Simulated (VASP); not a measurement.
# LaGaO3 (P4/mmm) in VASP: single point with r2SCAN

Aim: the single point of LaGaO3 with r2SCAN.

Program: VASP 6.6.1. These are calculated values, not measurements. Logs are shortened: lines on timing, memory, paths and dates and some standing lists are left out, and cuts for length are marked.

### Step 1. The cell of the first run

Symmetry: P4/mmm, No. 123, tetragonal system. Conventional cell: a = 3.684 Å, b = 3.684 Å, c = 4.042 Å, α = 90.00°, β = 90.00°, γ = 90.00°. La (site symmetry 4/mmm) has 12 O at 2.61 to 2.73 Å and 8 Ga at 3.30 Å within 3.4 Å. Ga (site symmetry 4/mmm) has 6 O at 1.84 to 2.02 Å within 2.4 Å. O (site symmetry 4/mmm) has 2 Ga at 2.02 Å and 4 La at 2.61 Å and 8 O at 2.73 Å within 2.8 Å. Within 2.4 Å of O (site symmetry mmm) lie 2 Ga at 1.84 Å.

### Step 2. Single point, r2SCAN (epitaxial xy strain -5.0%)

POSCAR

```
LaGaO3
1.0
    3.6842443078      0.0000000000      0.0000000000
    0.0000000000      3.6842443078      0.0000000000
    0.0000000000      0.0000000000      4.0422386140
La Ga O
1 1 3
Direct
    0.0000000000      0.0000000000      0.0000000000
    0.5000000000      0.5000000000      0.5000000000
    0.5000000000      0.5000000000      0.0000000000
    0.5000000000      0.0000000000      0.5000000000
    0.0000000000      0.5000000000      0.5000000000
```

INCAR.step1

```
SYSTEM = LaGaO3
ALGO = Normal
EDIFF = 1E-4
ENCUT = 520
GGA = PE
ISMEAR = 0
LASPH = .True.
LCHARG = .False.
LREAL = .False.
LWAVE = .True.
NBANDS = 29
NELM = 100
PREC = Accurate
SIGMA = 0.01
```

INCAR.step2

```
SYSTEM = LaGaO3
ALGO = Normal
EDIFF = 1E-6
ENCUT = 520
ISIF = 2
ISMEAR = 0
ISTART = 1
LASPH = .True.
LCHARG = .False.
LMIXTAU = .True.
LREAL = .False.
LWAVE = .False.
METAGGA = R2SCAN
NBANDS = 29
NELM = 100
PREC = Accurate
SIGMA = 0.01
```

KPOINTS

```
k-points
0
Gamma
  6 6 6
  0 0 0
```

Potentials or basis: VASP PAW PBE potentials, release 64 (La, Ga_d, O).

The run is started by

```bash
$ cat potpaw_PBE.64/La/POTCAR potpaw_PBE.64/Ga_d/POTCAR potpaw_PBE.64/O/POTCAR > POTCAR
$ cp INCAR.step1 INCAR
$ mpirun -np 1 vasp_std > vasp.out
$ cp INCAR.step2 INCAR
$ mpirun -np 1 vasp_std > vasp.out
```

OUTCAR:

```text
SYSTEM = LaGaO3
   EDIFF = 1E-6
   ENCUT = 520
   ISIF = 2
   ISMEAR = 0
   ISTART = 1
   LASPH = .True.
   LREAL = .False.
   METAGGA = R2SCAN
   NELM = 100
   PREC = Accurate

 ion  position               nearest neighbor table
   1  0.000  0.000  0.000-   3 2.61   3 2.61   3 2.61   3 2.61   5 2.73   4 2.73   5 2.73   5 2.73
                             5 2.73   4 2.73   4 2.73   4 2.73   2 3.30   2 3.30   2 3.30   2 3.30
   2  0.500  0.500  0.500-   4 1.84   5 1.84   4 1.84   5 1.84   3 2.02   3 2.02   1 3.30   1 3.30
                             1 3.30   1 3.30   1 3.30   1 3.30   1 3.30   1 3.30
   3  0.500  0.500  0.000-   2 2.02   2 2.02   1 2.61   1 2.61   1 2.61   1 2.61
   4  0.500  0.000  0.500-   2 1.84   2 1.84   1 2.73   1 2.73   1 2.73   1 2.73
   5  0.000  0.500  0.500-   2 1.84   2 1.84   1 2.73   1 2.73   1 2.73   1 2.73

  LATTYP: Found a simple tetragonal cell.
 ALAT       =     3.6842443078
 C/A-ratio  =     1.0971689921

  Lattice vectors:

 A1 = (   3.6842443078,   0.0000000000,   0.0000000000)
 A2 = (   0.0000000000,   3.6842443078,   0.0000000000)
 A3 = (   0.0000000000,   0.0000000000,   4.0422386140)

Analysis of symmetry for initial positions (statically):
=====================================================================
 Subroutine PRICEL returns:
 Original cell was already a primitive cell.

 Routine SETGRP: Setting up the symmetry group for a
 simple tetragonal supercell.

 Subroutine GETGRP returns: Found 16 space group operations
 (whereof 16 operations were pure point group operations)
 out of a pool of 16 trial point group operations.

The static configuration has the point symmetry D_4h.

Analysis of symmetry for dynamics (positions and initial velocities):
=====================================================================
 Subroutine PRICEL returns:
 Original cell was already a primitive cell.

 Routine SETGRP: Setting up the symmetry group for a
 simple tetragonal supercell.

 Subroutine GETGRP returns: Found 16 space group operations
 (whereof 16 operations were pure point group operations)
 out of a pool of 16 trial point group operations.

The dynamic configuration has the point symmetry D_4h.

 Subroutine INISYM returns: Found 16 space group operations
 (whereof 16 operations are pure point group operations),
 and found     1 'primitive' translations

[... 101 lines left out ...]
   LREAL  =      F    real-space projection
   EDIFFG = 0.1E-04   stopping-criterion for IOM
   NSW    =      0    number of steps for IOM
   IBRION =     -1    ionic relax: 0-MD 1-quasi-New 2-CG
   NFREE  =      0    steps in history (QN), initial steepest desc. (CG)
   ISIF   =      2    stress and relaxation
   ISYM   =      2    0-nonsym 1-usesym 2-fastsym
   POTIM  = 0.5000    time-step for ionic-motion
   TEBEG  =    0.0;   TEEND  =   0.0 temperature during run
   PSTRESS=    0.0 pullay stress
   NELECT =      42.0000    total number of electrons
   NUPDOWN=      -1.0000    fix difference up-down
   EMIN   =  10.00;   EMAX   =-10.00  energy-range for DOS
   EFERMI =   0.00;   METHOD = LEGACY
   ISMEAR =     0;   SIGMA  =   0.01  broadening in eV -4-tet -1-fermi 0-gaus
   EFERMI_NEDOS =   21; number of points for ismear=-14 and -15
   IALGO  =     38    algorithm
   IMIX   =      4    mixing-type and parameters
     AMIX     =   0.40;   BMIX     =  1.00
     AMIX_MAG =   1.60;   BMIX_MAG =  1.00
  volume/ion in A,a.u.               =      10.97        74.05
  Fermi-wavevector in a.u.,A,eV,Ry     =   1.497563  2.829983 30.513703  2.242694
  Thomas-Fermi vector in A             =   2.609434
   LORBIT       =      0    0 simple, 1 ext, 2 COOP (PROOUT), +10 PAW based schemes
   METAGGA = R2SCAN    functional components
   LHFCALC =     F    Hartree Fock is set to
   AEXX    =    0.0000 exact exchange contribution
   IVDW    =     0    specifies the selected vdW correction
   LEPSILON=     F    determine dielectric tensor
   LRPA    =     F    only Hartree local field effects (RPA)
 non-spin polarized calculation
 Gauss-broadening in eV      SIGMA  =   0.01
  energy-cutoff  :      520.00
  volume of cell :       54.87
 maximum number of plane-waves:      1504
 NGX is ok and might be reduce to    28
   NGX = 13   NGY = 13   NGZ = 15

 number of electron      41.9999982 magnetization

 Free energy of the ion-electron system (eV)
  ---------------------------------------------------
  ext. energy  EPLUGINS =         0.00000000
  ---------------------------------------------------
  free energy    TOTEN  =       -73.38515611 eV

  energy without entropy =      -73.38515611  energy(sigma->0) =      -73.38515611

 E-fermi :   8.0250     XC(G=0): -13.0185

 val. band max:        7.9577299353   @ k =   0.5000   0.5000   0.5000
 cond. band min:      10.8109162165   @ k =   0.0000   0.0000   0.0000
 fundamental gap:      2.8531862812
 Fermi energy:         8.0250081435

 k-point     1 :       0.0000    0.0000    0.0000
  band No.  band energies     occupation
      1     -23.9728      2.00000
      2     -11.9433      2.00000
      3     -10.3691      2.00000
      4     -10.1635      2.00000
      5      -7.2086      2.00000
      6      -6.9980      2.00000
[... 757 lines left out ...]
     28      12.8477      0.00000
     29      14.4801      0.00000

 [... further k-points ...]

------------------------ aborting loop because EDIFF is reached ----------------------------------------

  FORCE on cell =-STRESS in cart. coord.  units (eV):
  Direction    XX          YY          ZZ          XY          YZ          ZX
  --------------------------------------------------------------------------------------
  -------------------------------------------------------------------------------------
  Total        8.9155269      8.9155269      0.0997750      0.0000000     -0.0000000      0.0000000
  in kB      260.3387469    260.3387469      2.9134894      0.0000000     -0.0000000      0.0000000
  external PRESSURE =     174.5303278 kB  Pullay stress =       0.0000000 kB

 VOLUME and BASIS-vectors are now :
 -----------------------------------------------------------------------------
  energy-cutoff  :      520.00
  volume of cell :       54.87
      direct lattice vectors                 reciprocal lattice vectors
     3.684244308  0.000000000  0.000000000     0.271426083  0.000000000  0.000000000
     0.000000000  3.684244308  0.000000000     0.000000000  0.271426083  0.000000000
     0.000000000  0.000000000  4.042238614     0.000000000  0.000000000  0.247387672

 POSITION                                       TOTAL-FORCE (eV/Angst)
 -----------------------------------------------------------------------------------
      0.00000      0.00000      0.00000         0.000000      0.000000      0.000000
      1.84212      1.84212      2.02112         0.000000      0.000000      0.000000
      1.84212      1.84212      0.00000         0.000000      0.000000      0.000000
      1.84212      0.00000      2.02112         0.000000      0.000000      0.000000
      0.00000      1.84212      2.02112         0.000000      0.000000      0.000000
 -----------------------------------------------------------------------------------
    total drift:                               -0.000000      0.000000      0.000000

  FREE ENERGIE OF THE ION-ELECTRON SYSTEM (eV)
  ---------------------------------------------------
  free  energy   TOTEN  =       -73.3851561065 eV

  energy  without entropy=      -73.3851561065  energy(sigma->0) =      -73.38515611
```

OSZICAR.step1:

```text
N       E                     dE             d eps       ncg     rms          rms(c)
DAV:   1     0.399913852560E+03    0.39991E+03   -0.18738E+04  2751   0.257E+03
DAV:   2     0.494355657683E+02   -0.35048E+03   -0.30572E+03  2469   0.438E+02
DAV:   3    -0.340489185907E+02   -0.83484E+02   -0.77247E+02  3067   0.192E+02
DAV:   4    -0.395083667825E+02   -0.54594E+01   -0.54460E+01  3853   0.533E+01
DAV:   5    -0.397098124767E+02   -0.20145E+00   -0.20131E+00  3674   0.792E+00    0.129E+01
DAV:   6    -0.351068588302E+02    0.46030E+01   -0.28629E+01  3947   0.504E+01    0.452E+00
DAV:   7    -0.351619765012E+02   -0.55118E-01   -0.17307E+00  3401   0.103E+01    0.251E+00
DAV:   8    -0.351493736045E+02    0.12603E-01   -0.21426E-01  3952   0.397E+00    0.586E-01
DAV:   9    -0.351444292464E+02    0.49444E-02   -0.38770E-02  4167   0.209E+00    0.129E-01
DAV:  10    -0.351448495931E+02   -0.42035E-03   -0.38747E-03  3467   0.467E-01    0.621E-02
DAV:  11    -0.351449448101E+02   -0.95217E-04   -0.48559E-04  3339   0.203E-01
   1 F= -.35144945E+02 E0= -.35144945E+02  d E =-.283371E-45
```

Run time: 2.8 min. Hardware: 1 thread of Intel Xeon Platinum 8488C (Sapphire Rapids), shared host; peak memory 0.23 GiB.

Results:

| Property | Result |
| --- | --- |
| Free energy | -73.3852 eV |
| Pressure | 17.5 GPa |
| Band gap on the k mesh | 2.85 eV (least direct gap 3.51 eV) |

Levels at points of the mesh, in eV from the valence-band top:
```
           k point  band 19  band 20  band 21  band 22  band 23  band 24
(0.00, 0.00, 0.00)    -0.72    -0.72    -0.65     2.85     4.14     4.76
(0.50, 0.00, 0.00)    -1.96    -1.78    -1.47     4.38     4.61     4.79
(0.50, 0.50, 0.00)    -1.67    -0.02    -0.01     4.48     4.48     4.79
(0.00, 0.00, 0.50)    -1.92    -1.36    -1.36     4.50     4.63     4.70
(0.50, 0.00, 0.50)    -1.92    -0.88    -0.63     4.34     4.50     4.73
(0.50, 0.50, 0.50)    -0.73    -0.02     0.00     4.55     4.55     4.73
```

Caveat: the cell differs from its parent crystal (epitaxial xy strain -5.0%); the stress differs along the axes, from 0 to 26 GPa; the PAW data sets were made with another functional, which shifts forces and pressure a little; spin-orbit coupling is left out, which moves the levels of the heavy elements. A k mesh can miss the band edges.
